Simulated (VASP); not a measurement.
# ThS (R-3m) in VASP: single point with PBEsol

Aim: the single point of ThS with PBEsol.

Program: VASP 6.6.1. These are calculated values, not measurements. Logs are shortened: lines on timing, memory, paths and dates and some standing lists are left out, and cuts for length are marked.

**1. The cell of the first run**

The structure is trigonal, space group R-3m (No. 166). The conventional cell has a = 3.955 Å, b = 3.955 Å, c = 10.606 Å, α = 90.00°, β = 90.00°, γ = 120.00°. Within 3.8 Å of Th (site symmetry -3m) lie 6 S at 2.89 Å. S (site symmetry -3m) has 6 Th at 2.89 Å within 3.8 Å.

**2. Single point, PBEsol**

Contents of INCAR:

```
SYSTEM = ThS
PREC = Accurate
ENCUT = 520
EDIFF = 1E-6
ISMEAR = 0
SIGMA = 0.15
LREAL = .False.
LASPH = .True.
NELM = 100
ALGO = Normal
ISIF = 2
LWAVE = .False.
LCHARG = .True.
GGA = PS
LELF = .True.
LVHAR = .True.
NBANDS = 16
```

Contents of KPOINTS:

```
Automatic mesh
0
Gamma
  16 16 16
  0 0 0
```

Contents of POSCAR:

```
ThS
1.0
    0.1765797679      2.9735137892      2.9735137892
    2.9735137892      0.1765797679      2.9735137892
    2.9735137892      2.9735137892      0.1765797679
Th S
1 1
Direct
    0.5000000000      0.5000000000      0.5000000000
    0.0000000000      0.0000000000      0.0000000000
```

Potentials or basis: VASP PAW PBE potentials, release 64 (Th, S).

Started as:

```
> cat potpaw_PBE.64/Th/POTCAR potpaw_PBE.64/S/POTCAR > POTCAR
> mpirun -np 1 vasp_std > vasp.out
```

OUTCAR:

```text
SYSTEM = ThS
   PREC = Accurate
   ENCUT = 520
   EDIFF = 1E-6
   ISMEAR = 0
   LREAL = .False.
   LASPH = .True.
   NELM = 100
   ISIF = 2
   GGA = PS

 ion  position               nearest neighbor table
   1  0.500  0.500  0.500-   2 2.89   2 2.89   2 2.89   2 2.89   2 2.89   2 2.89
   2  0.000  0.000  0.000-   1 2.89   1 2.89   1 2.89   1 2.89   1 2.89   1 2.89

  LATTYP: Found a trigonal (rhomboedric) cell.
 ALAT       =     4.2088892743
 COS(alpha) =     0.5583996164

  Lattice vectors:

 A1 = (   0.1765797679,   2.9735137892,   2.9735137892)
 A2 = (   2.9735137892,   0.1765797679,   2.9735137892)
 A3 = (   2.9735137892,   2.9735137892,   0.1765797679)

Analysis of symmetry for initial positions (statically):
=====================================================================
 Subroutine PRICEL returns:
 Original cell was already a primitive cell.

 Routine SETGRP: Setting up the symmetry group for a
 trigonal (rhombohedral) supercell.

 Subroutine GETGRP returns: Found 12 space group operations
 (whereof 12 operations were pure point group operations)
 out of a pool of 12 trial point group operations.

The static configuration has the point symmetry D_3d.

Analysis of symmetry for dynamics (positions and initial velocities):
=====================================================================
 Subroutine PRICEL returns:
 Original cell was already a primitive cell.

 Routine SETGRP: Setting up the symmetry group for a
 trigonal (rhombohedral) supercell.

 Subroutine GETGRP returns: Found 12 space group operations
 (whereof 12 operations were pure point group operations)
 out of a pool of 12 trial point group operations.

The dynamic configuration has the point symmetry D_3d.

 Subroutine INISYM returns: Found 12 space group operations
 (whereof 12 operations are pure point group operations),
 and found     1 'primitive' translations

----------------------------------------------------------------------------------------

                                     Primitive cell

  volume of cell :      47.9040

  direct lattice vectors                    reciprocal lattice vectors
     0.176579768  2.973513789  2.973513789    -0.183922091  0.173612264  0.173612264
     2.973513789  0.176579768  2.973513789     0.173612264 -0.183922091  0.173612264
     2.973513789  2.973513789  0.176579768     0.173612264  0.173612264 -0.183922091

  length of vectors
     4.208889274  4.208889274  4.208889274     0.306773160  0.306773160  0.306773160

  position of ions in fractional coordinates (direct lattice)
     0.500000000  0.500000000  0.500000000
     0.000000000  0.000000000  0.000000000

  ion indices of the primitive-cell ions
   primitive index   ion index
                 1           1
                 2           2

----------------------------------------------------------------------------------------

 KPOINTS: Automatic mesh

Automatic generation of k-mesh.
 Grid dimensions read from file:
 generate k-points for:   16   16   16

 Generating k-lattice:

  Cartesian coordinates                     Fractional coordinates (reciprocal lattice)
    -0.011495131  0.010850766  0.010850766     0.062500000  0.000000000  0.000000000
     0.010850766 -0.011495131  0.010850766     0.000000000  0.062500000  0.000000000
     0.010850766  0.010850766 -0.011495131     0.000000000  0.000000000  0.062500000

  Length of vectors
     0.019173323  0.019173323  0.019173323

  Shift w.r.t. Gamma in fractional coordinates (k-lattice)
     0.000000000  0.000000000  0.000000000

 Subroutine IBZKPT returns following result:
 ===========================================

 Found    417 irreducible k-points:

 Following reciprocal coordinates:
            Coordinates               Weight
  0.000000  0.000000  0.000000      1.000000
  0.062500  0.000000  0.000000      6.000000
  0.125000  0.000000  0.000000      6.000000
  0.187500  0.000000  0.000000      6.000000
  0.250000  0.000000  0.000000      6.000000
  0.312500  0.000000  0.000000      6.000000
[... 16 lines left out ...]
 -0.125000  0.062500 -0.000000     12.000000
 -0.062500  0.062500  0.000000      6.000000
 [... further k-points ...]
   k-points           NKPTS =    417   k-points in BZ     NKDIM =    417   number of bands    NBANDS=     16
   number of dos      NEDOS =    301   number of ions     NIONS =      2
   total plane-waves  NPLWV =  32768
   dimension x,y,z NGX =    32 NGY =   32 NGZ =   32
   dimension x,y,z NGXF=    64 NGYF=   64 NGZF=   64
   ions per type =               1   1
   NGX,Y,Z   is equivalent  to a cutoff of  12.64, 12.64, 12.64 a.u.
   NGXF,Y,Z  is equivalent  to a cutoff of  25.28, 25.28, 25.28 a.u.
 SYSTEM =  ThS
   PREC   = accura    normal or accurate (medium, high low for compatibility)
   ISTART =      0    job   : 0-new  1-cont  2-samecut
   ICHARG =      2    charge: 1-file 2-atom 10-const
   ISPIN  =      1    spin polarized calculation?
   LNONCOLLINEAR =      F non collinear calculations
   LSORBIT =      F    spin-orbit coupling
   LASPH  =      T    aspherical Exc in radial PAW
   ENCUT  =  520.0 eV  38.22 Ry    6.18 a.u.   7.83  7.83  7.83*2*pi/ulx,y,z
   NELM   =    100;   NELMIN=  2; NELMDL= -5     # of ELM steps
   EDIFF  = 0.1E-05   stopping-criterion for ELM
   LREAL  =      F    real-space projection
   EDIFFG = 0.1E-04   stopping-criterion for IOM
   NSW    =      0    number of steps for IOM
   IBRION =     -1    ionic relax: 0-MD 1-quasi-New 2-CG
   NFREE  =      0    steps in history (QN), initial steepest desc. (CG)
   ISIF   =      2    stress and relaxation
   ISYM   =      2    0-nonsym 1-usesym 2-fastsym
   POTIM  = 0.5000    time-step for ionic-motion
   TEBEG  =    0.0;   TEEND  =   0.0 temperature during run
   PSTRESS=    0.0 pullay stress
   NELECT =      18.0000    total number of electrons
   NUPDOWN=      -1.0000    fix difference up-down
   EMIN   =  10.00;   EMAX   =-10.00  energy-range for DOS
   EFERMI =   0.00;   METHOD = LEGACY
   ISMEAR =     0;   SIGMA  =   0.15  broadening in eV -4-tet -1-fermi 0-gaus
   EFERMI_NEDOS =   21; number of points for ismear=-14 and -15
   IALGO  =     38    algorithm
   IMIX   =      4    mixing-type and parameters
     AMIX     =   0.40;   BMIX     =  1.00
     AMIX_MAG =   1.60;   BMIX_MAG =  1.00
  volume/ion in A,a.u.               =      23.95       161.64
  Fermi-wavevector in a.u.,A,eV,Ry     =   1.181340  2.232410 18.987818  1.395565
  Thomas-Fermi vector in A             =   2.317616
   LORBIT       =      0    0 simple, 1 ext, 2 COOP (PROOUT), +10 PAW based schemes
   GGA     = PS    functional components
   LHFCALC =     F    Hartree Fock is set to
   AEXX    =    0.0000 exact exchange contribution
   IVDW    =     0    specifies the selected vdW correction
   LEPSILON=     F    determine dielectric tensor
   LRPA    =     F    only Hartree local field effects (RPA)
 non-spin polarized calculation
 Gauss-broadening in eV      SIGMA  =   0.15
  energy-cutoff  :      520.00
  volume of cell :       47.90
 maximum number of plane-waves:      1315
   NGX = 15   NGY = 15   NGZ = 15

 number of electron      18.0000001 magnetization

 Free energy of the ion-electron system (eV)
  ---------------------------------------------------
  ext. energy  EPLUGINS =         0.00000000
  ---------------------------------------------------
  free energy    TOTEN  =       -16.31673512 eV

  energy without entropy =      -16.30346334  energy(sigma->0) =      -16.31009923

 E-fermi :   8.4785     XC(G=0): -10.9572

 val. band max:        8.4780032315   @ k =   0.2500   0.0625   0.0625
 cond. band min:       8.4824366863   @ k =  -0.3750   0.1250  -0.0000
 fundamental gap:      0.0044334548
 Fermi energy:         8.4784600737

 k-point     1 :       0.0000    0.0000    0.0000
  band No.  band energies     occupation
      1     -31.5593      2.00000
      2      -9.4069      2.00000
      3      -9.1705      2.00000
      4      -9.1705      2.00000
      5      -6.2498      2.00000
      6       4.3179      2.00000
[... 8 lines left out ...]
     15       9.2501      0.00000
     16      10.9071      0.00000

 k-point     2 :       0.0625    0.0000    0.0000
  band No.  band energies     occupation
      1     -31.5570      2.00000
      2      -9.4178      2.00000
      3      -9.2498      2.00000
      4      -9.1762      2.00000
      5      -6.1477      2.00000
      6       4.2141      2.00000
[... 8 lines left out ...]
     15       9.5095      0.00000
     16      10.9165      0.00000

 k-point     3 :       0.1250    0.0000    0.0000
  band No.  band energies     occupation
      1     -31.5505      2.00000
      2      -9.5320      2.00000
      3      -9.3662      2.00000
      4      -9.1923      2.00000
      5      -5.8825      2.00000
      6       3.9084      2.00000
[... 8 lines left out ...]
     15       9.9512      0.00000
     16      10.9401      0.00000

 k-point     4 :       0.1875    0.0000    0.0000
  band No.  band energies     occupation
      1     -31.5406      2.00000
      2      -9.8036      2.00000
      3      -9.3897      2.00000
      4      -9.2161      2.00000
      5      -5.5328      2.00000
      6       3.3865      2.00000
[... 8 lines left out ...]
     15      10.6316      0.00000
     16      10.9388      0.00000
[... 324 lines left out ...]
 k-point    22 :      -0.1875    0.0625   -0.0000
  band No.  band energies     occupation
      1     -31.5346      2.00000
      2      -9.9178      2.00000
      3      -9.4007      2.00000
      4      -9.2503      2.00000
      5      -5.3821      2.00000
      6       3.0573      2.00000
[... 8 lines left out ...]
     15      10.9077      0.00000
     16      11.0322      0.00000

 k-point    23 :      -0.1250    0.0625   -0.0000
  band No.  band energies     occupation
      1     -31.5451      2.00000
      2      -9.6359      2.00000
      3      -9.4000      2.00000
      4      -9.2201      2.00000
      5      -5.7177      2.00000
      6       3.5684      2.00000
[... 8 lines left out ...]
     15      10.3989      0.00000
     16      10.9117      0.00000

 k-point    24 :      -0.0625    0.0625    0.0000
  band No.  band energies     occupation
      1     -31.5530      2.00000
      2      -9.4056      2.00000
      3      -9.3914      2.00000
      4      -9.1941      2.00000
      5      -5.9961      2.00000
      6       4.0373      2.00000
[... 8 lines left out ...]
     15       9.7823      0.00000
     16      10.9107      0.00000

 [... further k-points ...]

------------------------ aborting loop because EDIFF is reached ----------------------------------------

  FORCE on cell =-STRESS in cart. coord.  units (eV):
  Direction    XX          YY          ZZ          XY          YZ          ZX
  --------------------------------------------------------------------------------------
  -------------------------------------------------------------------------------------
  Total       -1.9947550     -1.9947550     -1.9947550     -0.2303537     -0.2303537     -0.2303537
  in kB      -66.7157505    -66.7157505    -66.7157505     -7.7043159     -7.7043159     -7.7043159
  external PRESSURE =     -66.7157505 kB  Pullay stress =       0.0000000 kB

 VOLUME and BASIS-vectors are now :
 -----------------------------------------------------------------------------
  energy-cutoff  :      520.00
  volume of cell :       47.90
      direct lattice vectors                 reciprocal lattice vectors
     0.176579768  2.973513789  2.973513789    -0.183922091  0.173612264  0.173612264
     2.973513789  0.176579768  2.973513789     0.173612264 -0.183922091  0.173612264
     2.973513789  2.973513789  0.176579768     0.173612264  0.173612264 -0.183922091

 POSITION                                       TOTAL-FORCE (eV/Angst)
 -----------------------------------------------------------------------------------
      3.06180      3.06180      3.06180         0.000000     -0.000000      0.000000
      0.00000      0.00000      0.00000        -0.000000      0.000000     -0.000000
 -----------------------------------------------------------------------------------
    total drift:                                0.000000     -0.000000     -0.000000

  FREE ENERGIE OF THE ION-ELECTRON SYSTEM (eV)
  ---------------------------------------------------
  free  energy   TOTEN  =       -16.3167351165 eV

  energy  without entropy=      -16.3034633353  energy(sigma->0) =      -16.31009923
```

It took 3.8 min on 1 thread of Intel Xeon Platinum 8259CL at 2.50GHz (Skylake/Cascade Lake), shared host; peak memory 0.49 GiB.

Results:

| Quantity | Value |
| --- | --- |
| Free energy | -16.3167 eV |
| Pressure | -6.7 GPa |
| Band gap on the k mesh | zero (band 9 reaches 9.00 eV, above the bottom of band 10 at 7.79 eV) |

Stress tensor (GPa, compression positive):
```
-6.67 -0.77 -0.77
-0.77 -6.67 -0.77
-0.77 -0.77 -6.67
```

Levels at points of the mesh, in eV from the Fermi level:
```
           k point  band 5  band 6  band 7  band 8  band 9  band 10  band 11  band 12  band 13  band 14
(0.00, 0.00, 0.00)  -14.73   -4.16   -3.93   -3.93   -1.25    -0.20    -0.20     0.62     0.76     0.76
(0.50, 0.00, 0.00)  -12.79   -6.86   -5.88   -5.37    0.52     1.05     1.26     1.74     2.00     2.12
(0.50, 0.50, 0.00)  -14.47   -4.07   -3.82   -3.80   -2.80     1.54     1.58     1.90     2.00     2.19
(0.50, 0.50, 0.50)  -12.67   -6.85   -5.16   -5.16    0.33     1.22     1.22     1.86     1.86     2.10
```

Caveat: the PAW data sets were made with another functional, which shifts forces and pressure a little; spin-orbit coupling is left out, which moves the levels of the heavy elements.
